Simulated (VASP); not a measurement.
These are PBE GGA, VASP's PBE PAW potentials (set 64) (plane waves; VASP) values and carry that method's errors.

The input files of a VASP run:

**POSCAR**
```
La
1
    1.8309950000    -3.2960500000     0.0000000000
    1.8309950000     3.2960500000     0.0000000000
    0.0000000000     0.0000000000    12.3233100000
La
4
Direct
  0.0000000000   0.0000000000   0.5000000000
  0.0000000000   0.0000000000   0.0000000000
  0.3333330000   0.6666670000   0.2500000000
  0.6843790000   0.3510450000   0.7500000000
```

INCAR:
```
SYSTEM = La
PREC = Accurate
ENCUT = 400
EDIFF = 1E-6
NELM = 100
ALGO = Normal
LREAL = .FALSE.
LASPH = .TRUE.
ISMEAR = 0
SIGMA = 0.05
GGA = PE
LMAXMIX = 6
LWAVE = .FALSE.
LCHARG = .FALSE.
ISIF = 2
NELECT = 43.5
```

**KPOINTS**
```
Automatic mesh
0
gamma
9 9 3
```

POTCAR, in this order: La (PBE.64 set). Program: vasp_std.

The cell is charged (+0.5), with a uniform compensating background, so its energy and pressure are not those of neutral La.

Problem. What does the run give for the energy per atom (σ→0), pressure, largest force, band gap (on the k-mesh)?

Solution. 
| Item | Result |
|---|---|
| energy per atom (σ→0) | -5.862 eV/atom |
| band gap (on the k-mesh) | none (metal, semimetal or under 0.01 eV) |
| pressure | -5.21 GPa |
| largest force | 0.059 eV/Å |

OSZICAR:
```
...
DAV:   8    -0.234466883045E+02   -0.93595E-02   -0.54318E-02  8080   0.151E+00    0.217E-01
DAV:   9    -0.234477434820E+02   -0.10552E-02   -0.83954E-03  8288   0.553E-01    0.172E-01
DAV:  10    -0.234487456939E+02   -0.10022E-02   -0.23571E-03  7608   0.304E-01    0.121E-01
DAV:  11    -0.234493648163E+02   -0.61912E-03   -0.25625E-03  7064   0.337E-01    0.225E-02
DAV:  12    -0.234493627302E+02    0.20861E-05   -0.20006E-04  8000   0.143E-01    0.208E-02
DAV:  13    -0.234493636184E+02   -0.88824E-06   -0.20424E-05  6608   0.330E-02    0.122E-02
DAV:  14    -0.234493636970E+02   -0.78609E-07   -0.80218E-06  6064   0.284E-02
   1 F= -.23449364E+02 E0= -.23446980E+02  d E =-.476774E-02
```

The crystal is La in a distorted dhcp structure: the cell is strained in the basal plane and the fourth atom is displaced from its ideal site. The cell was not relaxed at this level. The run is one of a series of settings (ISMEAR = 0, NELECT = 43.5, SIGMA = 0.05 against the base run), some of them coarse on purpose.
